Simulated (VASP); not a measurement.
All values below come from PBE GGA, VASP's PBE PAW potentials (set 64) (plane waves; VASP).

VASP input:

**POSCAR**
```
FeAl
1
    5.8200000000     0.0000000000     0.0000000000
    0.0000000000     5.8200000000     0.0000000000
    0.0000000000     0.0000000000     5.8200000000
Al Fe
8 8
Direct
  0.2500000000   0.2500000000   0.2500000000
  0.2500000000   0.2500000000   0.7500000000
  0.2500000000   0.7500000000   0.2500000000
  0.2500000000   0.7500000000   0.7500000000
  0.7500000000   0.2500000000   0.2500000000
  0.7500000000   0.2500000000   0.7500000000
  0.7500000000   0.7500000000   0.2500000000
  0.7500000000   0.7500000000   0.7500000000
  0.0000000000   0.0000000000   0.0000000000
  0.0000000000   0.0000000000   0.5000000000
  0.0000000000   0.5000000000   0.0000000000
  0.0000000000   0.5000000000   0.5000000000
  0.5000000000   0.0000000000   0.0000000000
  0.5000000000   0.0000000000   0.5000000000
  0.5000000000   0.5000000000   0.0000000000
  0.5000000000   0.5000000000   0.5000000000
```

### INCAR
```
ALGO = Fast
EDIFF = 1E-5
ENCUT = 300
GGA = PE
IBRION = 0
ISIF = 2
ISMEAR = -1
ISYM = 0
LCHARG = F
LREAL = Auto
LWAVE = F
MDALGO = 2
NELM = 100
NELMIN = 4
NSW = 50
POTIM = 2
PREC = Normal
RANDOM_SEED = 766503 0 0
SIGMA = 0.0431
SMASS = -3
SYSTEM = FeAl
TEBEG = 500
TEEND = 500
```

KPOINTS:
```
K-points
0
Gamma
1 1 1
0 0 0
```

POTCAR, in this order: Al Fe (PBE.64 set). Program: vasp_gam.

The run wrote:

**OSZICAR**
```
...
RMM:   4    -0.998385617956E+02    0.17884E-03   -0.12844E-04   104   0.927E-02    0.408E-02
RMM:   5    -0.998385501625E+02    0.11633E-04   -0.39602E-05    77   0.352E-02    0.483E-02
RMM:   6    -0.998385411200E+02    0.90425E-05   -0.15690E-05    53   0.294E-02
     38 T=   311. E= -.99235829E+02 F= -.99838541E+02 E0= -.99740944E+02  EK= 0.60271E+00 SP= 0.00E+00 SK= 0.00E+00
       N       E                     dE             d eps       ncg     rms          rms(c)
DAV:   1    -0.998977539609E+02   -0.59204E-01   -0.49396E-04   156   0.658E-01    0.726E-02
RMM:   2    -0.998994951712E+02   -0.17412E-02   -0.25809E-03   106   0.339E-01    0.608E-01
RMM:   3    -0.998980014610E+02    0.14937E-02   -0.12824E-03   106   0.312E-01    0.179E-01
RMM:   4    -0.998977579463E+02    0.24351E-03   -0.15776E-04   105   0.102E-01    0.388E-02
RMM:   5    -0.998977427300E+02    0.15216E-04   -0.45125E-05    77   0.372E-02    0.466E-02
RMM:   6    -0.998977349954E+02    0.77346E-05   -0.17806E-05    55   0.296E-02
     39 T=   341. E= -.99236147E+02 F= -.99897735E+02 E0= -.99800460E+02  EK= 0.66159E+00 SP= 0.00E+00 SK= 0.00E+00
       N       E                     dE             d eps       ncg     rms          rms(c)
DAV:   1    -0.999486141201E+02   -0.50871E-01   -0.43418E-04   148   0.667E-01    0.557E-02
RMM:   2    -0.999495902557E+02   -0.97614E-03   -0.15816E-03   106   0.267E-01    0.440E-01
RMM:   3    -0.999487651344E+02    0.82512E-03   -0.76224E-04   106   0.239E-01    0.143E-01
RMM:   4    -0.999486198368E+02    0.14530E-03   -0.10137E-04   101   0.809E-02    0.360E-02
RMM:   5    -0.999486076918E+02    0.12145E-04   -0.28803E-05    63   0.307E-02    0.283E-02
RMM:   6    -0.999486041560E+02    0.35358E-05   -0.10658E-05    53   0.240E-02
     40 T=   367. E= -.99236375E+02 F= -.99948604E+02 E0= -.99851610E+02  EK= 0.71223E+00 SP= 0.00E+00 SK= 0.00E+00
       N       E                     dE             d eps       ncg     rms          rms(c)
DAV:   1    -0.999873090664E+02   -0.38701E-01   -0.23968E-04   148   0.675E-01    0.405E-02
RMM:   2    -0.999877589770E+02   -0.44991E-03   -0.82784E-04   107   0.193E-01    0.295E-01
RMM:   3    -0.999873791916E+02    0.37979E-03   -0.38169E-04   106   0.170E-01    0.102E-01
RMM:   4    -0.999873115681E+02    0.67624E-04   -0.55817E-05    84   0.575E-02    0.201E-02
RMM:   5    -0.999873079884E+02    0.35797E-05   -0.15213E-05    53   0.249E-02
     41 T=   387. E= -.99236609E+02 F= -.99987308E+02 E0= -.99890544E+02  EK= 0.75070E+00 SP= 0.00E+00 SK= 0.00E+00
       N       E                     dE             d eps       ncg     rms          rms(c)
DAV:   1    -0.100010762878E+03   -0.23451E-01   -0.25293E-04   167   0.686E-01    0.265E-02
RMM:   2    -0.100011029404E+03   -0.26653E-03   -0.37775E-04   105   0.133E-01    0.248E-01
RMM:   3    -0.100010795982E+03    0.23342E-03   -0.19549E-04   104   0.124E-01    0.467E-02
RMM:   4    -0.100010767277E+03    0.28705E-04   -0.23077E-05    53   0.336E-02    0.137E-02
RMM:   5    -0.100010765510E+03    0.17667E-05   -0.92951E-06    53   0.250E-02
     42 T=   399. E= -.99236789E+02 F= -.10001077E+03 E0= -.99914171E+02  EK= 0.77398E+00 SP= 0.00E+00 SK= 0.00E+00
       N       E                     dE             d eps       ncg     rms          rms(c)
DAV:   1    -0.100017099912E+03   -0.63326E-02   -0.29461E-04   156   0.717E-01    0.457E-02
RMM:   2    -0.100017932623E+03   -0.83271E-03   -0.10201E-03   106   0.218E-01    0.435E-01
RMM:   3    -0.100017190708E+03    0.74192E-03   -0.54485E-04   105   0.205E-01    0.764E-02
RMM:   4    -0.100017102695E+03    0.88013E-04   -0.52679E-05    92   0.554E-02    0.292E-02
RMM:   5    -0.100017097865E+03    0.48305E-05   -0.21625E-05    56   0.278E-02
     43 T=   402. E= -.99236922E+02 F= -.10001710E+03 E0= -.99920598E+02  EK= 0.78018E+00 SP= 0.00E+00 SK= 0.00E+00
       N       E                     dE             d eps       ncg     rms          rms(c)
DAV:   1    -0.100005839113E+03    0.11264E-01   -0.67168E-04   175   0.766E-01    0.619E-02
RMM:   2    -0.100007574863E+03   -0.17358E-02   -0.19106E-03   106   0.302E-01    0.633E-01
RMM:   3    -0.100006012371E+03    0.15625E-02   -0.10838E-03   106   0.287E-01    0.932E-02
RMM:   4    -0.100005843366E+03    0.16900E-03   -0.91818E-05   100   0.720E-02    0.434E-02
RMM:   5    -0.100005835325E+03    0.80416E-05   -0.38986E-05    75   0.339E-02
     44 T=   397. E= -.99236981E+02 F= -.10000584E+03 E0= -.99909389E+02  EK= 0.76885E+00 SP= 0.00E+00 SK= 0.00E+00
       N       E                     dE             d eps       ncg     rms          rms(c)
DAV:   1    -0.999777116250E+02    0.28132E-01   -0.33361E-04   151   0.744E-01    0.341E-02
RMM:   2    -0.999779651011E+02   -0.25348E-03   -0.61077E-04   106   0.172E-01    0.204E-01
RMM:   3    -0.999777524097E+02    0.21269E-03   -0.24205E-04   106   0.136E-01    0.799E-02
RMM:   4    -0.999777192169E+02    0.33193E-04   -0.28910E-05    66   0.398E-02    0.116E-02
RMM:   5    -0.999777164873E+02    0.27295E-05   -0.79294E-06    53   0.180E-02
     45 T=   382. E= -.99236853E+02 F= -.99977716E+02 E0= -.99881237E+02  EK= 0.74086E+00 SP= 0.00E+00 SK= 0.00E+00
       N       E                     dE             d eps       ncg     rms          rms(c)
DAV:   1    -0.999351339139E+02    0.42585E-01   -0.49807E-04   151   0.743E-01    0.343E-02
RMM:   2    -0.999354542811E+02   -0.32037E-03   -0.72342E-04   106   0.201E-01    0.255E-01
RMM:   3    -0.999351821645E+02    0.27212E-03   -0.22786E-04   105   0.134E-01    0.665E-02
RMM:   4    -0.999351432472E+02    0.38917E-04   -0.37835E-05    76   0.489E-02    0.345E-02
RMM:   5    -0.999351377728E+02    0.54744E-05   -0.11405E-05    53   0.242E-02
     46 T=   360. E= -.99236741E+02 F= -.99935138E+02 E0= -.99838578E+02  EK= 0.69840E+00 SP= 0.00E+00 SK= 0.00E+00
       N       E                     dE             d eps       ncg     rms          rms(c)
DAV:   1    -0.998815278861E+02    0.53615E-01   -0.56864E-04   143   0.716E-01    0.481E-02
RMM:   2    -0.998824483111E+02   -0.92043E-03   -0.11803E-03   106   0.243E-01    0.466E-01
RMM:   3    -0.998816200395E+02    0.82827E-03   -0.55476E-04   105   0.208E-01    0.637E-02
RMM:   4    -0.998815327899E+02    0.87250E-04   -0.53060E-05    89   0.542E-02    0.403E-02
RMM:   5    -0.998815231070E+02    0.96829E-05   -0.17661E-05    55   0.294E-02
     47 T=   333. E= -.99236518E+02 F= -.99881523E+02 E0= -.99784845E+02  EK= 0.64501E+00 SP= 0.00E+00 SK= 0.00E+00
       N       E                     dE             d eps       ncg     rms          rms(c)
DAV:   1    -0.998213578079E+02    0.60175E-01   -0.50513E-04   167   0.724E-01    0.426E-02
RMM:   2    -0.998221365804E+02   -0.77877E-03   -0.96646E-04   108   0.200E-01    0.426E-01
RMM:   3    -0.998214294221E+02    0.70716E-03   -0.52267E-04   105   0.199E-01    0.627E-02
RMM:   4    -0.998213590911E+02    0.70331E-04   -0.63324E-05    91   0.508E-02    0.306E-02
RMM:   5    -0.998213542501E+02    0.48410E-05   -0.17470E-05    54   0.283E-02
     48 T=   302. E= -.99236274E+02 F= -.99821354E+02 E0= -.99724484E+02  EK= 0.58508E+00 SP= 0.00E+00 SK= 0.00E+00
       N       E                     dE             d eps       ncg     rms          rms(c)
DAV:   1    -0.997594056183E+02    0.61953E-01   -0.76215E-04   175   0.679E-01    0.557E-02
RMM:   2    -0.997606428183E+02   -0.12372E-02   -0.16891E-03   107   0.271E-01    0.529E-01
RMM:   3    -0.997595581111E+02    0.10847E-02   -0.86083E-04   106   0.258E-01    0.119E-01
RMM:   4    -0.997594057116E+02    0.15240E-03   -0.10005E-04    99   0.757E-02    0.338E-02
RMM:   5    -0.997593980770E+02    0.76346E-05   -0.35052E-05    72   0.339E-02
     49 T=   270. E= -.99235985E+02 F= -.99759398E+02 E0= -.99662318E+02  EK= 0.52341E+00 SP= 0.00E+00 SK= 0.00E+00
       N       E                     dE             d eps       ncg     rms          rms(c)
DAV:   1    -0.997003630772E+02    0.59043E-01   -0.85807E-04   175   0.677E-01    0.340E-02
RMM:   2    -0.997006642060E+02   -0.30113E-03   -0.53136E-04   106   0.183E-01    0.263E-01
RMM:   3    -0.997003988986E+02    0.26531E-03   -0.19759E-04   104   0.121E-01    0.399E-02
RMM:   4    -0.997003758686E+02    0.23030E-04   -0.37268E-05    72   0.443E-02    0.382E-02
RMM:   5    -0.997003710609E+02    0.48077E-05   -0.15279E-05    53   0.319E-02
     50 T=   240. E= -.99235686E+02 F= -.99700371E+02 E0= -.99603008E+02  EK= 0.46468E+00 SP= 0.00E+00 SK= 0.00E+00
```

OUTCAR:
```
------------------------ aborting loop because EDIFF is reached ----------------------------------------
  FORCE on cell =-STRESS in cart. coord.  units (eV):
  Direction    XX          YY          ZZ          XY          YZ          ZX
  --------------------------------------------------------------------------------------
  Total       -3.0531792     -2.9840692     -3.0326303      0.2314181     -0.1977206     -0.1515004
  in kB      -24.8138365    -24.2521653    -24.6468317      1.8807844     -1.6069176     -1.2312758
  external PRESSURE =     -24.5709445 kB  Pullay stress =       0.0000000 kB
  kinetic pressure (ideal gas correction) =      2.68 kB
  total pressure  =    -21.89 kB
  Total+kin.   -22.057     -21.051     -22.562       1.153      -2.025      -1.298
  volume of cell :      197.14
      direct lattice vectors                 reciprocal lattice vectors
     5.820000000  0.000000000  0.000000000     0.171821306  0.000000000  0.000000000
     0.000000000  5.820000000  0.000000000     0.000000000  0.171821306  0.000000000
     0.000000000  0.000000000  5.820000000     0.000000000  0.000000000  0.171821306
 POSITION                                       TOTAL-FORCE (eV/Angst)
 -----------------------------------------------------------------------------------
      1.45126      1.44673      1.50894        -0.051743      0.232226     -1.023990
      1.50320      1.42753      4.28554        -0.624571      0.482285      1.319569
      1.41915      4.33693      1.42091         0.589336      0.086203      0.295857
      1.44750      4.36330      4.36755         0.156358     -0.124095      0.006593
      4.40340      1.52319      1.50652        -0.276666     -0.772253     -0.508927
      4.40887      1.47460      4.36365        -0.130767     -0.367318      0.041751
      4.34655      4.37334      1.37116        -0.231039     -0.162015      1.465905
      4.32821      4.37621      4.41848         0.214683      0.047254     -1.087612
      5.74660      5.74146      0.06354         0.900567      1.318303     -0.746572
      0.05635      5.80864      2.93894        -0.804343     -0.041590     -0.271588
      5.80460      2.94919      5.78355         0.541433     -0.765525      0.204986
      5.80689      2.95623      2.87658         0.100258     -0.154312      0.475914
      2.93011      5.80712      0.01443        -0.378614      0.538872     -0.028058
      2.85022      0.03587      2.90563         0.936935     -0.700922     -0.132967
      2.95795      2.89658      5.79436        -0.874418     -0.240755      0.205643
      2.93368      2.88470      2.92098        -0.068818      0.630401     -0.217103
 -----------------------------------------------------------------------------------
    total drift:                               -0.001411      0.006759     -0.000599
  FREE ENERGIE OF THE ION-ELECTRON SYSTEM (eV)
  ---------------------------------------------------
  free  energy   TOTEN  =       -99.7003710609 eV

  energy  without entropy=      -99.5056454978  energy(sigma->0) =      -99.60300828
  ENERGY OF THE ELECTRON-ION-THERMOSTAT SYSTEM (eV)
  ---------------------------------------------------
% ion-electron   TOTEN  =       -99.700371  see above
  kinetic energy EKIN   =         0.464685
  kin. lattice  EKIN_LAT=         0.000000  (temperature  239.66 K)
  nose potential ES     =         0.000000
  nose kinetic   EPS    =         0.000000
  ---------------------------------------------------
  total energy   ETOTAL =       -99.235686 eV
```
(Selected blocks of OUTCAR.)

### CONTCAR
```
FeAl
   1.00000000000000
     5.8200000000000003    0.0000000000000000    0.0000000000000000
     0.0000000000000000    5.8200000000000003    0.0000000000000000
     0.0000000000000000    0.0000000000000000    5.8200000000000003
  Al              Fe
     8     8
Direct
     0.2493572360777733    0.2485786699466621    0.2592676282828331
     0.2582823727146592    0.2452803851836036    0.7363466130209405
     0.2438408212881425    0.7451771614000707    0.2441422516971599
     0.2487110897686771    0.7497085899151334    0.7504373102687116
     0.7565982405328002    0.2617159177052417    0.2588518936271873
     0.7575383743961344    0.2533680848371830    0.7497683880326570
     0.7468290813994907    0.7514325905233136    0.2355937594432229
     0.7436789603414958    0.7519257234445377    0.7591893746208414
    -0.0126117682072995   -0.0134956062606775    0.0109176980737855
     0.0096818711165216   -0.0019525911061958    0.5049724614333573
    -0.0026457671816286    0.5067341094346284   -0.0062627545116917
    -0.0022521471279697    0.5079429266709672    0.4942582943178926
     0.5034560710427481   -0.0022122455383973    0.0024791008612677
     0.4897277824970626    0.0061630528126675    0.4992486266270598
     0.5082392828490985    0.4976944127215275   -0.0044060431171860
     0.5040682043207618    0.4956536730242317    0.5018859505023994
```

At this cut-off the stress carries a Pulay error, which pulls relaxed volumes low.

The cell is a supercell, built from FeAl (CsCl type). Its lattice is the typed one, not relaxed at this level. The run is not spin-polarised, so no magnetic state was tried. Γ alone is far too coarse a mesh for a metal in a 16-atom cell, so the energies, forces and pressure are not converged. With SMASS = -3 no thermostat acts: 500 K only sets the starting velocities.
